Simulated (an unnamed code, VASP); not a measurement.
# Zn (0001) in two plane-wave programs

Wanted: the spread between two codes on one cell, functional and k mesh. The cell is taken from a series of runs on this material, whose earlier steps may have relaxed, scaled, displaced or heated it; both programs get it as it stands.

Calculated with the unnamed code; plane waves, with VASP 6.6.1 beside it; r2SCAN.

## (1) Starting point

The cell holds 7 atoms: 7 Zn. Its edges and angles: a = 2.660 Å, b = 2.660 Å, c = 32.811 Å, α = 90.0°, β = 90.0°, γ = 60.0°. Vacuum lies along c.

Structure file:

```xyz
7
Lattice="2.6600 0.0000 0.0000 1.3300 2.3036 0.0000 0.0000 0.0000 32.8109" Properties=species:S:1:pos:R:3
Zn    0.0000    0.0000    9.0000
Zn    2.6600    1.5358   11.4685
Zn    0.0000    0.0000   13.9370
Zn    2.6600    1.5358   16.4054
Zn    0.0000    0.0000   18.8739
Zn    2.6600    1.5358   21.3424
Zn    0.0000    0.0000   23.8109
```

## (2) VASP: single point, r2SCAN

With cell and atoms fixed, the geometry can't cause a difference; cores, projectors, grids and the points listed under the comparison can.

Lines of VASP's logs that name or quote its potential files are left out.

INCAR reads:

```
SYSTEM = Zn
PREC = Accurate
ENCUT = 440
EDIFF = 1E-06
NELM = 300
ISMEAR = -1
SIGMA = 0.1
LREAL = .FALSE.
ALGO = Normal
METAGGA = R2SCAN
LASPH = .TRUE.
NBANDS = 52
LORBIT = 11
LWAVE = .FALSE.
LCHARG = .FALSE.
ISIF = 2
LDIPOL = .TRUE.
IDIPOL = 3
DIPOL = 0.5 0.5 0.5
LVHAR = .TRUE.
GGA_COMPAT = .FALSE.
NELMDL = -8
LMIXTAU = .TRUE.
KPAR = 2
AMIX = 0.1
BMIX = 1E-04
```

POSCAR reads:

```
Zn
1.0
    2.6600000000      0.0000000000      0.0000000000
    1.3300000000      2.3036275741      0.0000000000
    0.0000000000      0.0000000000     32.8108800000
Zn
7
Direct
    0.0000000000      0.0000000000      0.2742992568
    0.6666666667      0.6666666667      0.3495328379
    0.0000000000      0.0000000000      0.4247664189
    0.6666666667      0.6666666667      0.5000000000
    0.0000000000      0.0000000000      0.5752335811
    0.6666666667      0.6666666667      0.6504671621
    0.0000000000      0.0000000000      0.7257007432
```

KPOINTS reads:

```
Automatic mesh
0
Gamma
24 24 1
0 0 0
```

The projector-augmented-wave data sets are Zn (PBE family, release 64).

Command:

```console
> mpirun -np 2 vasp_std
```

Numbers of over 12 decimals in the logs are rounded to 6 here.

What it wrote:

```text
[banner, memory and clock lines left out]
running    2 mpi-ranks, on    1 nodes
 distrk:  each k-point on    1 cores,    2 groups
 distr:  one band on    1 cores,    1 groups

 POSCAR found type information on POSCAR Zn
 POSCAR found :  1 types and       7 ions
|                                                                             |
|               ----> ADVICE to this user running VASP <----                  |
|                                                                             |
|     You enforced a specific xc type in the INCAR file but a different       |
|     [... a line on the potential file left out ...]
|     I HOPE YOU KNOW WHAT YOU ARE DOING!                                     |
|                                                                             |

 LDA part: xc-table for (None), standard interpolation
 POSCAR, INCAR and KPOINTS ok, starting setup
 FFT: planning ... GRIDC
 FFT: planning ... GRID_SOFT
 FFT: planning ... GRID
 WAVECAR not read
 entering main loop
       N       E                     dE             d eps       ncg     rms          rms(c)
DAV:   1     0.510768889092E+03    0.51077E+03   -0.38364E+04  6368   0.192E+03
DAV:   2    -0.143957051428E+02   -0.52516E+03   -0.51041E+03  6344   0.432E+02
DAV:   3    -0.713687038479E+02   -0.56973E+02   -0.56376E+02  6748   0.155E+02
DAV:   4    -0.727397589331E+02   -0.13711E+01   -0.13666E+01  6988   0.264E+01
DAV:   5    -0.727495000789E+02   -0.97411E-02   -0.97373E-02  6944   0.184E+00
DAV:   6    -0.727496848945E+02   -0.18482E-03   -0.18480E-03  6988   0.238E-01
DAV:   7    -0.727496901302E+02   -0.52357E-05   -0.52356E-05  7132   0.337E-02
DAV:   8    -0.727496902350E+02   -0.10482E-06   -0.10475E-06  4996   0.526E-03    0.724E+00
DAV:   9    -0.620337854698E+02    0.10716E+02   -0.26426E+00  6936   0.175E+01    0.707E+00
DAV:  10    -0.607435672551E+02    0.12902E+01   -0.21245E-01  6756   0.696E+00    0.676E+00
DAV:  11    -0.617665645206E+02   -0.10230E+01   -0.80759E-01  7592   0.280E+01    0.548E+00
DAV:  12    -0.608486915300E+02    0.91787E+00   -0.55331E+00  7884   0.378E+01    0.215E+00
DAV:  13    -0.610219473622E+02   -0.17326E+00   -0.22863E+00  8736   0.262E+01    0.200E+00
DAV:  14    -0.617013460080E+02   -0.67940E+00   -0.39810E-01  7168   0.674E+00    0.130E+00
[...]
DAV:  22    -0.619250421624E+02   -0.48014E-02   -0.25224E-03  7024   0.112E+00    0.570E-02
DAV:  23    -0.619254575673E+02   -0.41540E-03   -0.10011E-03  7188   0.344E-01    0.496E-02
DAV:  24    -0.619254176941E+02    0.39873E-04   -0.22588E-04  6544   0.178E-01    0.331E-02
DAV:  25    -0.619253643986E+02    0.53295E-04   -0.28255E-05  6888   0.594E-02    0.235E-02
DAV:  26    -0.619253218836E+02    0.42515E-04   -0.25625E-05  6416   0.688E-02    0.144E-02
DAV:  27    -0.619253125085E+02    0.93751E-05   -0.34486E-05  6612   0.143E-01    0.125E-02
DAV:  28    -0.619253331810E+02   -0.20673E-04   -0.16486E-05  6440   0.712E-02    0.653E-03
DAV:  29    -0.619253341777E+02   -0.99664E-06   -0.33647E-06  4760   0.161E-02
   1 F= -.61925334E+02 E0= -.61903946E+02  d E =-.427757E-01
```

From OUTCAR (step 2):

```text
ion  position               nearest neighbor table
   1  0.000  0.000  0.274-   2 2.91   2 2.91   2 2.91
   2  0.667  0.667  0.350-   3 2.91   3 2.91   3 2.91   1 2.91   1 2.91   1 2.91
   3  0.000  0.000  0.425-   2 2.91   2 2.91   2 2.91   4 2.91   4 2.91   4 2.91
   4  0.667  0.667  0.500-   3 2.91   5 2.91   3 2.91   5 2.91   3 2.91   5 2.91
   5  0.000  0.000  0.575-   6 2.91   6 2.91   6 2.91   4 2.91   4 2.91   4 2.91
   6  0.667  0.667  0.650-   5 2.91   5 2.91   5 2.91   7 2.91   7 2.91   7 2.91
   7  0.000  0.000  0.726-   6 2.91   6 2.91   6 2.91

  LATTYP: Found a hexagonal cell.
 ALAT       =     2.6600000000
 C/A-ratio  =    12.3349172931

 Subroutine GETGRP returns: Found 12 space group operations
 (whereof 12 operations were pure point group operations)

The static configuration has the point symmetry D_3h.

 Found     61 irreducible k-points:

   k-points           NKPTS =     61   k-points in BZ     NKDIM =     61   number of bands    NBANDS=     52

   dimension x,y,z NGX =    18 NGY =   18 NGZ =  224
   dimension x,y,z NGXF=    36 NGYF=   36 NGZF=  448

   ENCUT  =  440.0 eV  32.34 Ry    5.69 a.u.   4.55  4.55 56.12*2*pi/ulx,y,z

   NELECT =      84.0000    total number of electrons

 k-points in reciprocal lattice and weights: Automatic mesh
   0.00000000  0.00000000  0.00000000       0.002
   0.04166667 -0.00000000  0.00000000       0.010
   0.08333333  0.00000000  0.00000000       0.010
   0.12500000  0.00000000  0.00000000       0.010
   0.16666667  0.00000000  0.00000000       0.010
   0.20833333 -0.00000000  0.00000000       0.010
   0.25000000  0.00000000  0.00000000       0.010
   0.29166667  0.00000000  0.00000000       0.010
   0.33333333  0.00000000  0.00000000       0.010
[...]
-0.37500000  0.29166667  0.00000000       0.021
  -0.33333333  0.33333333  0.00000000       0.003

 dipolmoment           0.000000      0.000000     -0.000000 electrons x Angstroem

 average (electrostatic) potential at core
       1 -45.6212       2 -45.8162       3 -45.8742       4 -45.8853       5 -45.8742
       6 -45.8162       7 -45.6212

 E-fermi :  -0.4289

 k-point     1 :       0.0000    0.0000    0.0000
  band No.  band energies     occupation
    ...
     40      -7.4111      2.00000
     41      -6.2415      2.00000
     42      -4.6678      2.00000
     43      -3.3966      2.00000
     44      -1.3285      1.99975
     45       0.6621      0.00004
     46       2.5188      0.00000
     47       3.6702      0.00000
     48       3.8898      0.00000
     49       4.7911      0.00000
    ...

 k-point     2 :       0.0417   -0.0000    0.0000
  band No.  band energies     occupation
    ...
     40      -7.3314      2.00000
     41      -6.1839      2.00000
     42      -4.6251      2.00000
     43      -3.3232      2.00000
     44      -1.2738      1.99957
     45       0.7139      0.00002
     46       2.5685      0.00000
     47       3.7199      0.00000
     48       3.9395      0.00000
     49       4.8415      0.00000
    ...

 k-point     3 :       0.0833    0.0000    0.0000
  band No.  band energies     occupation
    ...
     40      -7.1540      2.00000
     41      -6.0218      2.00000
     42      -4.4982      2.00000
     43      -3.1073      2.00000
     44      -1.1097      1.99779
     45       0.8691      0.00000
     46       2.7176      0.00000
     47       3.8690      0.00000
     48       4.0883      0.00000
     49       4.9924      0.00000
    ...

  Total       -4.5514946     -4.5514946     -1.8152663     -0.0000000      0.0000000     -0.0000000
  in kB      -36.2704402    -36.2704402    -14.4656896     -0.0000000      0.0000000     -0.0000000
  external PRESSURE =     -29.0021900 kB  Pullay stress =       0.0000000 kB

  energy-cutoff  :      440.00
  volume of cell :      201.05
      direct lattice vectors                 reciprocal lattice vectors
     2.660000000  0.000000000  0.000000000     0.375939850 -0.217048973  0.000000000
     1.330000000  2.303627574  0.000000000     0.000000000  0.434097947  0.000000000
     0.000000000  0.000000000 32.810880000     0.000000000  0.000000000  0.030477695

 POSITION                                       TOTAL-FORCE (eV/Angst)
 -----------------------------------------------------------------------------------
      0.00000      0.00000      9.00000        -0.000000      0.000000      0.027938
      2.66000      1.53575     11.46848         0.000000     -0.000000      0.026255
      0.00000      0.00000     13.93696        -0.000000     -0.000000     -0.005181
      2.66000      1.53575     16.40544        -0.000000     -0.000000      0.000000
      0.00000      0.00000     18.87392        -0.000000     -0.000000      0.005181
      2.66000      1.53575     21.34240        -0.000000      0.000000     -0.026255
      0.00000      0.00000     23.81088         0.000000      0.000000     -0.027938
 -----------------------------------------------------------------------------------
    total drift:                                0.000000      0.000000     -0.000000

  FREE ENERGIE OF THE ION-ELECTRON SYSTEM (eV)
  ---------------------------------------------------
  free  energy   TOTEN  =       -61.9253341777 eV

  energy  without entropy=      -61.8825585273  energy(sigma->0) =      -61.90394635

 vacuum level on the upper side and lower side of the slab         3.781         3.781

 total charge
# of ion       s       p       d       tot
------------------------------------------
    1        0.591   0.421   9.724  10.736
    2        0.586   0.464   9.729  10.779
    3        0.582   0.464   9.730  10.776
    4        0.583   0.462   9.731  10.776
    5        0.582   0.464   9.730  10.776
    6        0.586   0.464   9.729  10.779
    7        0.591   0.421   9.724  10.736
--------------------------------------------------
tot          4.102   3.159  68.097  75.357

[... 3 further parts left out ...]
```

[end of part 1 of 2]

[Lines on the potential files, build, host, timing and source positions are cut from VASP's logs without a mark.]

[Logs are printed without paths, hosts, clocks, repeated set-up lines and the standing remarks that a program may print on its own settings, such as how far it seeks lower states.]

[Hosts, paths, dates, database ids (printed as entryN), source tags and the programs' standing remarks are cut or masked in the printed files.]

[VASP runs that did not converge can be left out without a line of their own.]
